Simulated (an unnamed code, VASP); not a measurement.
# Cross-check of W8O (O/W(110)) between VASP and the unnamed code, part 3 of 3

Aim: how closely do two programs agree when they are given the same cell, functional and k mesh? Of the first pair: The structure shown is the start of the unnamed-code relaxation below; VASP solves that cell, so the two are compared at the walk's first step.

VASP 6.6.1 and the unnamed code.

So far. Step 4 (Differences): The forces differ by 77 meV/Å r.m.s., which is 5.5 % of the r.m.s. force of 1.391 eV/Å (both taken over all components). Where the cell holds vacuum, a pressure given here is an average over it and none of the material. Step 5 (unnamed code: relaxation, PBE): This is the run of step 2 again, met here at its other cell.

### Step 6. VASP: single point, PBE, relaxed atoms in a fixed cell, pair 2

Level of this step: PBE, no spin polarisation; plane waves and PAW (W, O) (VASP).

The same cell, functional, mesh and smearing now go to VASP, with its own data sets.

File INCAR:

```
SYSTEM = W8O
PREC = Accurate
ENCUT = 520
EDIFF = 1E-06
NELM = 120
ISMEAR = -1
SIGMA = 0.1
LREAL = .FALSE.
ALGO = Normal
GGA = PE
NBANDS = 72
LASPH = .TRUE.
LORBIT = 11
LWAVE = .FALSE.
LCHARG = .FALSE.
ISIF = 2
LDIPOL = .TRUE.
IDIPOL = 3
DIPOL = 0.5 0.5 0.487
LVHAR = .TRUE.
GGA_COMPAT = .FALSE.
NELMDL = -8
KPAR = 4
```

File POSCAR:

```
W8O
1.0
    4.4689148570     -3.1600000000      0.0000000000
    4.4689148570      3.1600000000      0.0000000000
    0.0000000000      0.0000000000     26.4895793065
W O
16 2
Direct
    0.0000000000      0.0000000000      0.3397562451
    0.2500000000      0.2500000000      0.4241085636
    0.0025293571      0.0027367735      0.5091796870
    0.2470277988      0.2504387531      0.5952993617
    0.0000000000      0.5000000000      0.3397562451
    0.2500000000      0.7500000000      0.4241085636
    0.0020158896      0.5013044602      0.5106996586
    0.2677138860      0.7631704226      0.5933169746
    0.5000000000      0.0000000000      0.3397562451
    0.7500000000      0.2500000000      0.4241085636
    0.5025293571      0.0027367735      0.5091796870
    0.7470277988      0.2504387531      0.5952993617
    0.5000000000      0.5000000000      0.3397562451
    0.7500000000      0.7500000000      0.4241085636
    0.5020158896      0.5013044602      0.5106996586
    0.7677138860      0.7631704226      0.5933169746
    0.4272036225      0.4478768555      0.6393223841
    0.9272036225      0.4478768555      0.6393223841
```

File KPOINTS:

```
Automatic mesh
0
Gamma
6 6 1
0 0 0
```

Potentials, in the order of the species: W and O (PBE family, release 64).

Command:

```sh
> mpirun -np 4 vasp_std
```

What it wrote:

```text
[banner, memory and clock lines left out]
running    4 mpi-ranks, on    1 nodes
[...]
[... a notice as in an earlier step ...]

 LDA part: xc-table for (Slater+PW92), standard interpolation
 POSCAR, INCAR and KPOINTS ok, starting setup
[...]
entering main loop
       N       E                     dE             d eps       ncg     rms          rms(c)
DAV:   1     0.654408426858E+03    0.65441E+03   -0.40959E+04  2880   0.120E+03
DAV:   2    -0.132087888982E+03   -0.78650E+03   -0.74645E+03  4160   0.275E+02
DAV:   3    -0.224473038621E+03   -0.92385E+02   -0.89675E+02  3432   0.936E+01
DAV:   4    -0.230233183182E+03   -0.57601E+01   -0.56553E+01  4472   0.205E+01
[...]
DAV:  34    -0.215101376246E+03   -0.50403E-05   -0.35236E-07  2136   0.191E-03    0.120E-03
DAV:  35    -0.215101378184E+03   -0.19386E-05   -0.87713E-08  1920   0.109E-03    0.465E-04
DAV:  36    -0.215101379075E+03   -0.89076E-06   -0.12743E-07  2016   0.890E-04
   1 F= -.21510138E+03 E0= -.21492366E+03  d E =-.355436E+00
```

OUTCAR, selected parts (step 6):

```text
  Total       -4.7542648    -18.1760667     -7.6466879      0.5696939     -0.0245330      0.0213755
  in kB      -10.1812178    -38.9238929    -16.3753174      1.2199946     -0.0525372      0.0457755
  external PRESSURE =     -21.8268094 kB  Pullay stress =       0.0000000 kB

 POSITION                                       TOTAL-FORCE (eV/Angst)
 -----------------------------------------------------------------------------------
      0.00000      0.00000      9.00000        -0.027527      0.008844      0.613488
      2.23446      0.00000     11.23446         0.157302     -0.032824     -0.424925
      0.02353      0.00066     13.48796         0.012652     -0.003387      0.013838
      2.22314      0.01078     15.76923        -0.145117     -0.096306     -0.219279
      2.23446      1.58000      9.00000         0.018790     -0.010103      0.485711
      4.46891      1.58000     11.23446        -0.141190      0.032319     -0.407952
      2.24930      1.57775     13.52822        -0.008657      0.008471      0.059823
      4.60693      1.56564     15.71672         0.101127      0.098850     -0.198589
      2.23446     -1.58000      9.00000        -0.027527      0.008844      0.613488
      4.46891     -1.58000     11.23446         0.157302     -0.032824     -0.424925
      2.25799     -1.57934     13.48796         0.012652     -0.003387      0.013838
      4.45759     -1.56922     15.76923        -0.145117     -0.096306     -0.219279
      4.46891      0.00000      9.00000         0.018790     -0.010103      0.485711
      6.70337      0.00000     11.23446        -0.141190      0.032319     -0.407952
[...]
-----------------------------------------------------------------------------------
    total drift:                                0.000137     -0.000098     -0.000855

  FREE ENERGIE OF THE ION-ELECTRON SYSTEM (eV)
  ---------------------------------------------------
  free  energy   TOTEN  =      -215.1013790751 eV

  energy  without entropy=     -214.7459426072  energy(sigma->0) =     -214.92366084

[... 2 parts as in an earlier step ...]

[... 1 further part left out ...]
[key lines of the parts left out:]
E-fermi :  -0.4089
```

### Step 7. Side by side

What differs besides the data sets and the points named for the pairs above, as far as they apply: the data sets hold 236 valence electrons in the unnamed code (on its default PAW (the set named soft_2) files) and 108 in VASP. Total energies have different zeros and are not compared.

Compared:

| quantity | unnamed code | VASP | difference |
| --- | --- | --- | --- |
| work function, lower of the two faces (eV) | 4.92 | 4.93 | -0.01 |
| work function, higher of the two faces (eV) | 5.10 | 5.15 | -0.04 |

Forces on 10 of the 18 atoms, those with the largest forces and the largest differences (eV/Å; atoms numbered as in POSCAR):

| atom | unnamed code x, y, z | VASP x, y, z |
| --- | --- | --- |
| W1 | -0.028, 0.009, 0.434 | -0.028, 0.009, 0.613 |
| W2 | 0.156, -0.025, -0.380 | 0.157, -0.033, -0.425 |
| W4 | 0.005, 0.006, 0.000 | -0.145, -0.096, -0.219 |
| W5 | 0.019, -0.010, 0.309 | 0.019, -0.010, 0.486 |
| W9 | -0.028, 0.009, 0.434 | -0.028, 0.009, 0.613 |
| W10 | 0.156, -0.025, -0.380 | 0.157, -0.033, -0.425 |
| W12 | 0.005, 0.006, 0.000 | -0.145, -0.096, -0.219 |
| W13 | 0.019, -0.010, 0.309 | 0.019, -0.010, 0.486 |
| W14 | -0.141, 0.024, -0.365 | -0.141, 0.032, -0.408 |
| W16 | -0.018, -0.004, 0.008 | 0.101, 0.099, -0.199 |

The forces differ by 92 meV/Å r.m.s., which is 44.4 % of the r.m.s. force of 0.207 eV/Å (both taken over all components). Where the cell holds vacuum, a pressure given here is an average over it and none of the material.

### Step 8. What came out

| Property | Result |
| --- | --- |
| r.m.s. force difference (single point, PBE, start cell, pair 1) | 5.5 % of the r.m.s. force |
| r.m.s. force difference (single point, PBE, relaxed atoms in a fixed cell, pair 2) | 44 % of the r.m.s. force |

In words: The r.m.s. force difference is 44 % of the r.m.s. force (single point, PBE, relaxed atoms in a fixed cell, pair 2), beyond the 3 % picked in this series as the mark of a large difference. The data sets hold unlike numbers of valence electrons (236 in the unnamed code and 108 in VASP), so part of the differences may come from the potentials. What causes the difference of the single point, PBE, start cell, pair 1 pair stays open here. What causes the difference of the single point, PBE, relaxed atoms in a fixed cell, pair 2 pair stays open here. Such differences can come from data sets, numerical settings and the points named under the comparisons, not from the functional's error against experiment.

[Lines on the potential files, build, host, timing and source positions are cut from VASP's logs without a mark.]

[Logs are printed without paths, hosts, clocks, repeated set-up lines and the standing remarks that a program may print on its own settings, such as how far it seeks lower states.]

[Hosts, paths, dates, database ids (printed as entryN), source tags and the programs' standing remarks are cut or masked in the printed files.]

[VASP runs that did not converge can be left out without a line of their own.]
